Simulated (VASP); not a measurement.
Computed with r2SCAN meta-GGA, VASP's PBE PAW potentials (set 64) (plane waves; VASP).

A VASP calculation is set up with these files.

INCAR:
```
SYSTEM = Sn(111) slab
PREC = Normal
ENCUT = 400
EDIFF = 1E-6
NELM = 100
ALGO = Normal
LREAL = .FALSE.
LASPH = .TRUE.
ISMEAR = 1
SIGMA = 0.1
METAGGA = R2SCAN
LMIXTAU = .TRUE.
LMAXMIX = 4
LWAVE = .FALSE.
LCHARG = .FALSE.
NELMIN = 4
LDIPOL = .TRUE.
IDIPOL = 3
DIPOL = 0.5 0.5 0.5
LVHAR = .TRUE.
LORBIT = 11
```

**POSCAR**
```
Sn(111) slab
1
    4.6412944848     0.0000000000     0.0000000000
   -2.3206472424     4.0194791132     0.0000000000
    0.0000000000     0.0000000000    26.5416684682
Sn
6
Direct
  0.6666670000   0.3333330000   0.3730973476
  0.0000000000   0.0000000000   0.3385639692
  0.3333330000   0.6666670000   0.5175959589
  0.6666670000   0.3333330000   0.4824040411
  0.0000000000   0.0000000000   0.6614360308
  0.3333330000   0.6666670000   0.6269026524
```

File KPOINTS:
```
K-points
0
G
7 7 1
```

POTCAR, in this order: Sn_d (PBE.64 set). Program: vasp_std. Read from the step before: WAVECAR.

The run wrote:

### OSZICAR
```
       N       E                     dE             d eps       ncg     rms          rms(c)
DAV:   1    -0.146699246648E+03   -0.14670E+03   -0.72529E-06   576   0.179E-02    0.511E-04
DAV:   2    -0.146699247002E+03   -0.35438E-06   -0.39609E-07   518   0.112E-02    0.248E-04
DAV:   3    -0.146699246478E+03    0.52386E-06   -0.22402E-07   484   0.390E-03    0.312E-04
DAV:   4    -0.146699246569E+03   -0.90631E-07   -0.39316E-08   458   0.187E-03
   1 F= -.14669925E+03 E0= -.14670129E+03  d E =0.611886E-02
```

### OUTCAR
```
------------------------ aborting loop because EDIFF is reached ----------------------------------------
  FORCE on cell =-STRESS in cart. coord.  units (eV):
  Direction    XX          YY          ZZ          XY          YZ          ZX
  --------------------------------------------------------------------------------------
  Total       -0.1317114     -0.1317115      0.3955447     -0.0000000      0.0000000      0.0000000
  in kB       -0.4261839     -0.4261839      1.2798794     -0.0000000      0.0000000      0.0000000
  external PRESSURE =       0.1425039 kB  Pullay stress =       0.0000000 kB
  volume of cell :      495.15
      direct lattice vectors                 reciprocal lattice vectors
     4.641294485  0.000000000  0.000000000     0.215457132  0.124394228  0.000000000
    -2.320647242  4.019479113  0.000000000     0.000000000  0.248788455  0.000000000
     0.000000000  0.000000000 26.541668468     0.000000000  0.000000000  0.037676607
 POSITION                                       TOTAL-FORCE (eV/Angst)
 -----------------------------------------------------------------------------------
      2.32065      1.33983      9.90263         0.000000      0.000000     -0.004284
      0.00000      0.00000      8.98605         0.000000     -0.000000     -0.034787
     -0.00000      2.67965     13.73786        -0.000000      0.000000     -0.018756
      2.32065      1.33983     12.80381         0.000000     -0.000000      0.018756
      0.00000      0.00000     17.55562         0.000000      0.000000      0.034787
     -0.00000      2.67965     16.63904        -0.000000     -0.000000      0.004284
 -----------------------------------------------------------------------------------
    total drift:                                0.000000     -0.000000      0.000000
  FREE ENERGIE OF THE ION-ELECTRON SYSTEM (eV)
  ---------------------------------------------------
  free  energy   TOTEN  =      -146.6992465687 eV

  energy  without entropy=     -146.7053654276  energy(sigma->0) =     -146.70128619

 total charge

# of ion       s       p       d       tot
------------------------------------------
    1        1.147   1.213   9.960  12.320
    2        1.189   1.122   9.947  12.258
    3        1.154   1.201   9.959  12.314
    4        1.154   1.201   9.959  12.314
    5        1.189   1.122   9.947  12.258
    6        1.147   1.213   9.960  12.320
--------------------------------------------------
tot          6.981   7.071  59.733  73.785
```
(Selected blocks of OUTCAR.)

This is a static run at fixed positions, without spin polarisation. Its electronic loop converged; forces of up to 0.035 eV/Å remain on the atoms.

The cell is a thin slab with vacuum, built from Sn (diamond, grey tin, stable below 13 °C): unreconstructed (111) face.
